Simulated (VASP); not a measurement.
# LuBi (zincblende type) (F-43m) in VASP: further runs

The runs below take LuBi (zincblende type) through single point, with LDA.

Everything below comes from runs of VASP 6.6.1. Logs are shortened: lines on timing, memory, paths and dates and some standing lists are left out, and cuts for length are marked.

## Step 1: The cell of the first run

The structure is cubic, space group F-43m (No. 216). Conventional cell: a = 6.196 Å, b = 6.196 Å, c = 6.196 Å, α = 90.00°, β = 90.00°, γ = 90.00°. Within 3.5 Å of Lu (site symmetry -43m) lie 4 Bi at 2.68 Å. Bi (site symmetry -43m) has 4 Lu at 2.68 Å within 3.5 Å.

## Step 2: Single point, LDA (29.74 Å³/atom)

INCAR

```
SYSTEM = LuBi
PREC     = Accurate       ! precision mode
ENCUT    = 520            ! plane-wave cutoff, eV
EDIFF    = 1E-7           ! SCF threshold, eV
ISMEAR   = -1             ! smearing method
SIGMA    = 0.08           ! smearing width, eV
LREAL    = .FALSE.        ! projectors in reciprocal space
LASPH    = .TRUE.         ! aspherical terms in the spheres
NELM     = 60             ! most SCF steps
ALGO     = Normal         ! electronic algorithm
ISIF     = 2              ! what is computed and relaxed
LWAVE    = .FALSE.        ! write WAVECAR
LCHARG   = .FALSE.        ! write CHGCAR
GGA      = CA             ! functional
NBANDS   = 27             ! bands
```

KPOINTS

```
regular mesh
0
G
  12 12 12
  0 0 0
```

POSCAR

```
LuBi
1.0
    0.0000000000      3.0981160648      3.0981160648
    3.0981160648      0.0000000000      3.0981160648
    3.0981160648      3.0981160648      0.0000000000
Lu Bi
1 1
Direct
    0.0000000000      0.0000000000      0.0000000000
    0.2500000000      0.2500000000      0.2500000000
```

Potentials or basis: VASP PAW PBE potentials, release 64 (Lu, Bi_d).

Run with:

```sh
$ cat potpaw_PBE.64/Lu/POTCAR potpaw_PBE.64/Bi_d/POTCAR > POTCAR
$ mpirun -np 1 vasp_std > vasp.out
```

OUTCAR:

```text
SYSTEM = LuBi
   PREC = Accurate
   ENCUT = 520
   EDIFF = 1E-7
   ISMEAR = -1
   LREAL = .FALSE.
   LASPH = .TRUE.
   NELM = 60
   ISIF = 2
   GGA = CA

 ion  position               nearest neighbor table
   1  0.000  0.000  0.000-   2 2.68   2 2.68   2 2.68   2 2.68
   2  0.250  0.250  0.250-   1 2.68   1 2.68   1 2.68   1 2.68

  LATTYP: Found a face centered cubic cell.
 ALAT       =     6.1962321296

  Lattice vectors:

 A1 = (   0.0000000000,   3.0981160648,   3.0981160648)
 A2 = (   3.0981160648,   0.0000000000,   3.0981160648)
 A3 = (   3.0981160648,   3.0981160648,   0.0000000000)

Analysis of symmetry for initial positions (statically):
=====================================================================
 Subroutine PRICEL returns:
 Original cell was already a primitive cell.

 Routine SETGRP: Setting up the symmetry group for a
 face centered cubic supercell.

 Subroutine GETGRP returns: Found 24 space group operations
 (whereof 24 operations were pure point group operations)
 out of a pool of 48 trial point group operations.

The static configuration has the point symmetry T_d .

Analysis of symmetry for dynamics (positions and initial velocities):
=====================================================================
 Subroutine PRICEL returns:
 Original cell was already a primitive cell.

 Routine SETGRP: Setting up the symmetry group for a
 face centered cubic supercell.

 Subroutine GETGRP returns: Found 24 space group operations
 (whereof 24 operations were pure point group operations)
 out of a pool of 48 trial point group operations.

The dynamic configuration has the point symmetry T_d .

 Subroutine INISYM returns: Found 24 space group operations
 (whereof 24 operations are pure point group operations),
 and found     1 'primitive' translations

----------------------------------------------------------------------------------------

                                     Primitive cell

  volume of cell :      59.4734

  direct lattice vectors                    reciprocal lattice vectors
     0.000000000  3.098116065  3.098116065    -0.161388402  0.161388402  0.161388402
     3.098116065  0.000000000  3.098116065     0.161388402 -0.161388402  0.161388402
     3.098116065  3.098116065  0.000000000     0.161388402  0.161388402 -0.161388402

  length of vectors
     4.381397757  4.381397757  4.381397757     0.279532912  0.279532912  0.279532912

  position of ions in fractional coordinates (direct lattice)
     0.000000000  0.000000000  0.000000000
     0.250000000  0.250000000  0.250000000

  ion indices of the primitive-cell ions
   primitive index   ion index
                 1           1
                 2           2

----------------------------------------------------------------------------------------

 KPOINTS: regular mesh

Automatic generation of k-mesh.
 Grid dimensions read from file:
 generate k-points for:   12   12   12

 Generating k-lattice:

  Cartesian coordinates                     Fractional coordinates (reciprocal lattice)
    -0.013449033  0.013449033  0.013449033     0.083333333  0.000000000  0.000000000
     0.013449033 -0.013449033  0.013449033     0.000000000  0.083333333  0.000000000
     0.013449033  0.013449033 -0.013449033     0.000000000  0.000000000  0.083333333

  Length of vectors
     0.023294409  0.023294409  0.023294409

  Shift w.r.t. Gamma in fractional coordinates (k-lattice)
     0.000000000  0.000000000  0.000000000

 Subroutine IBZKPT returns following result:
 ===========================================

 Found     72 irreducible k-points:

 Following reciprocal coordinates:
            Coordinates               Weight
  0.000000  0.000000  0.000000      1.000000
  0.083333  0.000000  0.000000      8.000000
  0.166667  0.000000  0.000000      8.000000
  0.250000  0.000000  0.000000      8.000000
  0.333333  0.000000  0.000000      8.000000
  0.416667  0.000000  0.000000      8.000000
[... 16 lines left out ...]
  0.500000  0.166667  0.000000     24.000000
 -0.416667  0.166667  0.000000     24.000000
 [... further k-points ...]
   k-points           NKPTS =     72   k-points in BZ     NKDIM =     72   number of bands    NBANDS=     27
   number of dos      NEDOS =    301   number of ions     NIONS =      2
   total plane-waves  NPLWV =  46656
   dimension x,y,z NGX =    36 NGY =   36 NGZ =   36
   dimension x,y,z NGXF=    72 NGYF=   72 NGZF=   72
   ions per type =               1   1
   NGX,Y,Z   is equivalent  to a cutoff of  13.66, 13.66, 13.66 a.u.
   NGXF,Y,Z  is equivalent  to a cutoff of  27.32, 27.32, 27.32 a.u.
 SYSTEM =  LuBi
   PREC   = accura    normal or accurate (medium, high low for compatibility)
   ISTART =      0    job   : 0-new  1-cont  2-samecut
   ICHARG =      2    charge: 1-file 2-atom 10-const
   ISPIN  =      1    spin polarized calculation?
   LNONCOLLINEAR =      F non collinear calculations
   LSORBIT =      F    spin-orbit coupling
   LASPH  =      T    aspherical Exc in radial PAW
   ENCUT  =  520.0 eV  38.22 Ry    6.18 a.u.   8.15  8.15  8.15*2*pi/ulx,y,z
   NELM   =     60;   NELMIN=  2; NELMDL= -5     # of ELM steps
   EDIFF  = 0.1E-06   stopping-criterion for ELM
   LREAL  =      F    real-space projection
   EDIFFG = 0.1E-05   stopping-criterion for IOM
   NSW    =      0    number of steps for IOM
   IBRION =     -1    ionic relax: 0-MD 1-quasi-New 2-CG
   NFREE  =      0    steps in history (QN), initial steepest desc. (CG)
   ISIF   =      2    stress and relaxation
   ISYM   =      2    0-nonsym 1-usesym 2-fastsym
   POTIM  = 0.5000    time-step for ionic-motion
   TEBEG  =    0.0;   TEEND  =   0.0 temperature during run
   PSTRESS=    0.0 pullay stress
   NELECT =      40.0000    total number of electrons
   NUPDOWN=      -1.0000    fix difference up-down
   EMIN   =  10.00;   EMAX   =-10.00  energy-range for DOS
   EFERMI =   0.00;   METHOD = LEGACY
   ISMEAR =    -1;   SIGMA  =   0.08  broadening in eV -4-tet -1-fermi 0-gaus
   EFERMI_NEDOS =   21; number of points for ismear=-14 and -15
   IALGO  =     38    algorithm
   IMIX   =      4    mixing-type and parameters
     AMIX     =   0.40;   BMIX     =  1.00
     AMIX_MAG =   1.60;   BMIX_MAG =  1.00
  volume/ion in A,a.u.               =      29.74       200.67
  Fermi-wavevector in a.u.,A,eV,Ry     =   1.434346  2.710520 27.991910  2.057347
  Thomas-Fermi vector in A             =   2.553764
   LORBIT       =      0    0 simple, 1 ext, 2 COOP (PROOUT), +10 PAW based schemes
   GGA     = CA    functional components
   LHFCALC =     F    Hartree Fock is set to
   AEXX    =    0.0000 exact exchange contribution
   IVDW    =     0    specifies the selected vdW correction
   LEPSILON=     F    determine dielectric tensor
   LRPA    =     F    only Hartree local field effects (RPA)
 non-spin polarized calculation
  energy-cutoff  :      520.00
  volume of cell :       59.47
 maximum number of plane-waves:      1639
 NGX is ok and might be reduce to    36
   NGX = 17   NGY = 17   NGZ = 17

 number of electron      40.0000003 magnetization

 Free energy of the ion-electron system (eV)
  ---------------------------------------------------
  ext. energy  EPLUGINS =         0.00000000
  ---------------------------------------------------
  free energy    TOTEN  =        -9.25207146 eV

  energy without entropy =       -9.25185147  energy(sigma->0) =       -9.25196146

 E-fermi :   4.2031     XC(G=0): -10.4288

 val. band max:        3.7309347160   @ k =   0.5000   0.5000   0.0000
 cond. band min:       4.5849840645   @ k =   0.5000   0.5000   0.0000
 fundamental gap:      0.8540493485
 Fermi energy:         4.2030930965

 k-point     1 :       0.0000    0.0000    0.0000
  band No.  band energies     occupation
      1     -51.5285      2.00000
      2     -22.5844      2.00000
      3     -22.5844      2.00000
      4     -22.5844      2.00000
      5     -17.4258      2.00000
      6     -17.4258      2.00000
[... 19 lines left out ...]
     26      11.4944      0.00000
     27      13.1526      0.00000

 k-point     2 :       0.0833    0.0000    0.0000
  band No.  band energies     occupation
      1     -51.5284      2.00000
      2     -22.5846      2.00000
      3     -22.5837      2.00000
      4     -22.5837      2.00000
      5     -17.4266      2.00000
      6     -17.4266      2.00000
[... 19 lines left out ...]
     26      11.6606      0.00000
     27      12.4375      0.00000

 k-point     3 :       0.1667    0.0000    0.0000
  band No.  band energies     occupation
      1     -51.5282      2.00000
      2     -22.5853      2.00000
      3     -22.5819      2.00000
      4     -22.5819      2.00000
      5     -17.4287      2.00000
      6     -17.4287      2.00000
[... 19 lines left out ...]
     26      11.7663      0.00000
     27      11.7663      0.00000

 k-point     4 :       0.2500    0.0000    0.0000
  band No.  band energies     occupation
      1     -51.5279      2.00000
      2     -22.5862      2.00000
      3     -22.5795      2.00000
      4     -22.5795      2.00000
      5     -17.4315      2.00000
      6     -17.4307      2.00000
[... 19 lines left out ...]
     26      11.1172      0.00000
     27      11.4570      0.00000
[... 516 lines left out ...]
      4     -22.5730      2.00000
      5     -17.4780      2.00000
      6     -17.4428      2.00000
[... 19 lines left out ...]
     26      10.1759      0.00000
     27      12.9390      0.00000

 k-point    23 :       0.5000    0.1667    0.0000
  band No.  band energies     occupation
      1     -51.5272      2.00000
      2     -22.5869      2.00000
      3     -22.5761      2.00000
      4     -22.5723      2.00000
      5     -17.4923      2.00000
      6     -17.4453      2.00000
[... 19 lines left out ...]
     26       9.8703      0.00000
     27      14.3261      0.00000

 k-point    24 :      -0.4167    0.1667    0.0000
  band No.  band energies     occupation
      1     -51.5272      2.00000
      2     -22.5852      2.00000
      3     -22.5769      2.00000
      4     -22.5729      2.00000
      5     -17.4941      2.00000
      6     -17.4429      2.00000
[... 19 lines left out ...]
     26       9.8286      0.00000
     27      13.8331      0.00000

 [... further k-points ...]

------------------------ aborting loop because EDIFF is reached ----------------------------------------

  FORCE on cell =-STRESS in cart. coord.  units (eV):
  Direction    XX          YY          ZZ          XY          YZ          ZX
  --------------------------------------------------------------------------------------
  -------------------------------------------------------------------------------------
  Total        7.3267482      7.3267482      7.3267482      0.0000000      0.0000000      0.0000000
  in kB      197.3780267    197.3780267    197.3780267      0.0000000      0.0000000      0.0000000
  external PRESSURE =     197.3780267 kB  Pullay stress =       0.0000000 kB

 VOLUME and BASIS-vectors are now :
 -----------------------------------------------------------------------------
  energy-cutoff  :      520.00
  volume of cell :       59.47
      direct lattice vectors                 reciprocal lattice vectors
     0.000000000  3.098116065  3.098116065    -0.161388402  0.161388402  0.161388402
     3.098116065  0.000000000  3.098116065     0.161388402 -0.161388402  0.161388402
     3.098116065  3.098116065  0.000000000     0.161388402  0.161388402 -0.161388402

 POSITION                                       TOTAL-FORCE (eV/Angst)
 -----------------------------------------------------------------------------------
      0.00000      0.00000      0.00000         0.000000      0.000000      0.000000
      1.54906      1.54906      1.54906        -0.000000     -0.000000     -0.000000
 -----------------------------------------------------------------------------------
    total drift:                                0.000001      0.000001      0.000001

  FREE ENERGIE OF THE ION-ELECTRON SYSTEM (eV)
  ---------------------------------------------------
  free  energy   TOTEN  =        -9.2520714571 eV

  energy  without entropy=       -9.2518514688  energy(sigma->0) =       -9.25196146
```

It took 2.1 min on 1 thread of AMD EPYC 7R13 (Zen 3), shared host; peak memory 0.24 GiB.

What came out:

```
Free energy            : -9.2521 eV
Pressure               : 19.7 GPa
Band gap on the k mesh : 0.85 eV
```

Caveat: the cell stands under pressure; the PAW data sets were made with another functional, which shifts forces and pressure a little; spin-orbit coupling is left out, which moves the levels of the heavy elements.

## Step 3: Single point, LDA (32.87 Å³/atom)

This run uses another cell than the first one, of 32.87 Å³/atom.

INCAR

```
PREC     = Accurate       # precision mode
ENCUT    = 520            # plane-wave cutoff, eV
EDIFF    = 1E-6           # SCF threshold, eV
ISMEAR   = -1             # smearing method
SIGMA    = 0.08           # smearing width, eV
LREAL    = F              # projectors in reciprocal space
LASPH    = T              # aspherical terms in the spheres
NELM     = 60             # most SCF steps
ALGO     = Normal         # electronic algorithm
ISIF     = 2              # what is computed and relaxed
LWAVE    = F              # write WAVECAR
LCHARG   = T              # write CHGCAR
GGA      = CA             # functional
LELF     = T              # ELF
LVHAR    = T            
NBANDS   = 27             # bands
```

KPOINTS

```
Automatic mesh
0
Gamma
  12 12 12
```

POSCAR

```
LuBi
1.0
    0.0000000000      3.2032161712      3.2032161712
    3.2032161712      0.0000000000      3.2032161712
    3.2032161712      3.2032161712      0.0000000000
Lu Bi
1 1
Direct
    0.0000000000      0.0000000000      0.0000000000
    0.2500000000      0.2500000000      0.2500000000
```

Potentials or basis: VASP PAW PBE potentials, release 64 (Lu, Bi_d).

Run with:

```sh
$ cat potpaw_PBE.64/Lu/POTCAR potpaw_PBE.64/Bi_d/POTCAR > POTCAR
$ mpirun -np 1 vasp_std > vasp.out
```

Wall time 1.8 min (1 thread of AMD EPYC 7R13 (Zen 3), shared host); peak memory 0.24 GiB.

Results (log left out):

```yaml
Free_energy: -9.8304 eV
Pressure: 10.4 GPa
Band_gap_on_the_k_mesh: 1.08 eV
```

Levels at points of the mesh, in eV from the valence-band top:
```
           k point  band 17  band 18  band 19  band 20  band 21  band 22  band 23  band 24
(0.00, 0.00, 0.00)    -4.41    -0.77    -0.77    -0.77     2.56     3.13     3.13     7.48
(0.50, 0.00, 0.00)    -4.41    -2.71    -0.47    -0.47     2.86     3.42     3.42     4.83
(0.50, 0.50, 0.00)    -4.40    -2.94     0.00     0.00     1.08     2.62     3.63     4.01
```

Caveat: the cell stands under pressure; the PAW data sets were made with another functional, which shifts forces and pressure a little; spin-orbit coupling is left out, which moves the levels of the heavy elements. A k mesh can miss the band edges.
